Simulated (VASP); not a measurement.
These are PBE GGA, VASP's PBE PAW potentials (set 64) (plane waves; VASP 6.6.1) values and carry that method's errors.

VASP input:

File KPOINTS:
```
Automatic mesh
0
Gamma
17 17 17
0 0 0
```

**POSCAR**
```
Mo
1
   -1.5937660000     1.5980120000     1.5751330000
    1.5937660000    -1.5980120000     1.5751330000
    1.5937660000     1.5980120000    -1.5751330000
Mo
1
Direct
  0.0000000000   0.0000000000   0.0000000000
```

**INCAR**
```
LMAXMIX = 4
LASPH = .TRUE.   ! aspherical one-centre terms
ISMEAR = 1
NELM = 100
SIGMA = 0.1
PREC = Accurate
LREAL = .FALSE.   ! projection in real space or not
LWAVE = .FALSE.
GGA = PE   ! PBE
ISIF = 2   ! forces and stress, cell fixed
LCHARG = .FALSE.
ALGO = Normal   ! blocked Davidson
EDIFF = 1E-6   ! SCF stop (eV)
SYSTEM = Mo
ENCUT = 400   ! plane-wave cut-off (eV)
```

POTCAR, in this order: Mo_sv (PBE.64 set). Program: vasp_std.

Gaps are read on the run's mesh, which can miss a band edge.

Task: What does the run give for the energy per atom (σ→0), pressure, band gap (on the k-mesh)?

Result: 
| Item | Result |
|---|---|
| energy per atom (σ→0) | -10.932 eV/atom |
| band gap (on the k-mesh) | none (metal, semimetal or under 0.01 eV) |
| pressure | -4.39 GPa |

File OSZICAR:
```
...
DAV:   5    -0.116144194643E+02   -0.12296E-04   -0.12295E-04 18703   0.130E-01    0.138E+01
DAV:   6    -0.110184985053E+02    0.59592E+00   -0.10770E+00 17559   0.124E+01    0.360E+00
DAV:   7    -0.109359994741E+02    0.82499E-01   -0.22090E-01 19031   0.525E+00    0.102E+00
DAV:   8    -0.109319264894E+02    0.40730E-02   -0.41555E-03 16887   0.916E-01    0.193E-01
DAV:   9    -0.109319495551E+02   -0.23066E-04   -0.17220E-04 19037   0.169E-01    0.728E-02
DAV:  10    -0.109319595236E+02   -0.99684E-05   -0.11738E-05 17247   0.438E-02    0.867E-03
DAV:  11    -0.109319596463E+02   -0.12269E-06   -0.52119E-07 11664   0.784E-03
   1 F= -.10931960E+02 E0= -.10932022E+02  d E =0.187404E-03
```

The crystal is bcc Mo with its cell strained to body-centred orthorhombic (Immm), one atom per primitive cell. The cell was not relaxed at this level. The run is one of a series of settings (KPOINTS 17×17×17 Γ-centred mesh against the base run), some of them coarse on purpose.
